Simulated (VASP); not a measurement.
Given:

```xyz
80
Lattice="9.1758 -4.8066 0.0004 9.1758 4.8066 0.0004 6.6576 0.0000 7.9357" Properties=species:S:1:pos:R:3 pbc="T T T"
Si    10.6661     0.0009     3.3606
Al     4.4016     0.0000     1.3968
Al     1.8507     0.0000     0.5873
Al     8.1180     0.0430     2.5439
Al    13.9828     0.0000     7.3488
Al     7.7305     0.0000     5.3647
Al     5.1795     0.0000     4.5552
Al    11.4318     0.0000     6.5393
Al    15.2419     2.4033     3.3812
Al     8.9896     2.4033     1.3970
Al     6.4386     2.4033     0.5875
Al    12.6909     2.4033     2.5716
Al    18.5707     2.4033     7.3490
Al    12.3184     2.4033     5.3649
Al     9.8060     2.3644     4.5757
Al    16.0198     2.4033     6.5395
Al    15.2419    -2.4033     3.3812
Al     8.9896    -2.4033     1.3970
Al     6.4386    -2.4033     0.5875
Al    12.6909    -2.4033     2.5716
Al    18.5707    -2.4033     7.3490
Al    12.3184    -2.4033     5.3649
Al     9.7564    -2.3677     4.5160
Al    16.0198    -2.4033     6.5395
Al    19.8298     0.0000     3.3814
Al    13.5775     0.0000     1.3972
Al    11.0257    -0.0496     0.6178
Al    17.2789     0.0000     2.5718
Al    23.1586     0.0000     7.3492
Al    16.9063     0.0000     5.3651
Al    14.3554     0.0000     4.5556
Al    20.6077     0.0000     6.5397
O      4.7906    -0.9325     2.9760
O      5.1759     1.6679     1.7619
O      7.7141     0.9325     0.9923
O      6.8403     0.7354     3.7458
O      7.3288    -1.6679     2.2064
O      5.6644    -0.7354     0.2224
O      8.1194    -0.9325     6.9438
O      8.5047     1.6679     5.7297
O     11.0912     0.9497     4.9726
O     10.1691     0.7354     7.7137
O     10.6576    -1.6679     6.1742
O      9.0391    -0.6968     4.1948
O      9.3652     1.4282     2.9800
O      9.7638     4.0712     1.7621
O     12.3020     3.3358     0.9925
O     11.4282     3.1387     3.7460
O     11.9076     0.7832     2.1907
O     10.2523     1.6679     0.2227
O     12.7073     1.4708     6.9440
O     13.0926     4.0712     5.7299
O     15.6308     3.3358     4.9603
O     14.7570     3.1387     7.7139
O     15.2456     0.7354     6.1744
O     13.5811     1.6679     4.1905
O      9.3785    -3.3358     2.9762
O      9.7970    -0.7507     1.7370
O     12.3020    -1.4708     0.9925
O     11.4312    -1.6434     3.7130
O     11.9167    -4.0712     2.2066
O     10.2523    -3.1387     0.2227
O     12.7073    -3.3358     6.9440
O     13.0926    -0.7354     5.7299
O     15.6308    -1.4708     4.9603
O     14.7570    -1.6679     7.7139
O     15.2456    -4.0712     6.1744
O     13.5811    -3.1387     4.1905
O     13.9664    -0.9325     2.9764
O     14.3517     1.6679     1.7623
O     16.8899     0.9325     0.9927
O     16.0161     0.7354     3.7462
O     16.5047    -1.6679     2.2068
O     14.8402    -0.7354     0.2229
O     17.2952    -0.9325     6.9443
O     17.6805     1.6679     5.7302
O     20.2188     0.9325     4.9605
O     19.3449     0.7354     7.7141
O     19.8335    -1.6679     6.1746
O     18.1691    -0.7354     4.1907
```
Cell charge +2.

Level of theory: PBE GGA, VASP's PBE PAW potentials (set 64) (plane waves; VASP). Numerical set-up: PREC = Normal, LREAL = Auto, ISYM = 0, NELECT = 383.0, EDIFF = 1E-5, 400 eV cut-off, 1×1×1 Γ-centred mesh, Gaussian smearing of 0.050 eV, potentials Si Al O. Starting moments (MAGMOM): 80*0.0125. The cell's moment is fixed (NUPDOWN = 1).

The cell is charged, with a uniform compensating background. The supercell is sampled at Γ alone, which is coarse: total energies, pressure and levels can be off, energies of defects by several tenths of an eV.

Q: The ions are relaxed. Give the cell that the relaxation ends in.

A: 
```xyz
80
Lattice="9.1758 -4.8066 0.0004 9.1758 4.8066 0.0004 6.6576 0.0000 7.9357" Properties=species:S:1:pos:R:3 pbc="T T T"
Si    10.6120     0.0011     3.3650
Al     4.4082     0.0011     1.3972
Al     1.8476     0.0005     0.5852
Al     8.0532     0.0004     2.5549
Al    13.9909    -0.0062     7.3447
Al     7.7360     0.0120     5.3688
Al     5.1742     0.0145     4.5500
Al    11.4330    -0.0102     6.5302
Al    15.2459     2.4026     3.3897
Al     8.9995     2.4016     1.3855
Al     6.4360     2.3956     0.5742
Al    12.6866     2.4039     2.5827
Al    18.5771     2.4069     7.3536
Al    12.3480     2.4266     5.3611
Al     9.7661     2.4186     4.5593
Al    16.0193     2.4046     6.5326
Al    15.2485    -2.3946     3.3784
Al     8.9933    -2.4113     1.4049
Al     6.4283    -2.4075     0.5960
Al    12.6908    -2.3897     2.5632
Al    18.5787    -2.4090     7.3494
Al    12.3368    -2.4042     5.3954
Al     9.7651    -2.4145     4.5621
Al    16.0176    -2.3994     6.5410
Al    19.8391     0.0044     3.3778
Al    13.6065    -0.0197     1.3903
Al    11.0312    -0.0006     0.5699
Al    17.2767    -0.0044     2.5707
Al    23.1707     0.0005     7.3517
Al    16.9069     0.0005     5.3630
Al    14.3526     0.0004     4.5533
Al    20.6058     0.0003     6.5370
O      4.7929    -0.9238     2.9777
O      5.1808     1.6672     1.7538
O      7.7185     0.9268     0.9868
O      6.8437     0.7447     3.7430
O      7.3287    -1.6691     2.2133
O      5.6659    -0.7404     0.2269
O      8.1290    -0.9238     6.9384
O      8.5150     1.6659     5.7217
O     11.0182     0.8575     4.8739
O     10.1751     0.7323     7.6972
O     10.6616    -1.6713     6.1719
O      9.0456    -0.7115     4.1660
O      9.4236     1.4290     2.9860
O      9.7722     4.0623     1.7594
O     12.2991     3.3240     1.0014
O     11.4320     3.1416     3.7504
O     11.8408     0.7106     2.2872
O     10.2571     1.6620     0.2278
O     12.6933     1.4685     6.9215
O     13.1002     4.0823     5.7230
O     15.6585     3.3410     4.9523
O     14.7605     3.1370     7.7032
O     15.2442     0.7411     6.1768
O     13.5820     1.6685     4.1989
O      9.3847    -3.3260     2.9789
O      9.7949    -0.7136     1.8101
O     12.3061    -1.4661     0.9880
O     11.3896    -1.5661     3.7014
O     11.9155    -4.0542     2.2099
O     10.2566    -3.1372     0.2333
O     12.7077    -3.3336     6.9564
O     13.0971    -0.7421     5.7245
O     15.6301    -1.4771     4.9609
O     14.7766    -1.6576     7.7299
O     15.2450    -4.0612     6.1758
O     13.5602    -3.1224     4.1877
O     13.9702    -0.9236     2.9716
O     14.3290     1.6571     1.7646
O     16.8880     0.9258     0.9977
O     16.0181     0.7367     3.7380
O     16.5266    -1.6820     2.2155
O     14.8465    -0.7460     0.2183
O     17.2984    -0.9274     6.9422
O     17.6851     1.6656     5.7254
O     20.2286     0.9505     4.9510
O     19.3450     0.7364     7.7327
O     19.8438    -1.6860     6.1657
O     18.1715    -0.7361     4.1944
```
Cell charge +2. The cell ends with 1.00 μB, from a hole at the top of the valence band that is spread over the oxygens (about 0.02 μB on each), not held in a level of the defect. On the first 30 sites, all Si or Al, the moments are 0.00 0.00 0.00 0.00 0.00 0.00 0.00 0.00 0.00 0.00 0.00 0.00 0.00 0.00 0.00 0.00 0.00 0.00 0.00 0.00 0.00 0.00 0.00 0.00 0.00 0.00 0.00 0.00 0.00 0.00 μB.

Q: How much energy does the relaxation gain?

A: The energy (σ→0) changes by -13.3 meV/atom, in 12 ionic steps.

The cell is a supercell with a defect, built from Al2O3 (corundum): Si_Al, charge +2.
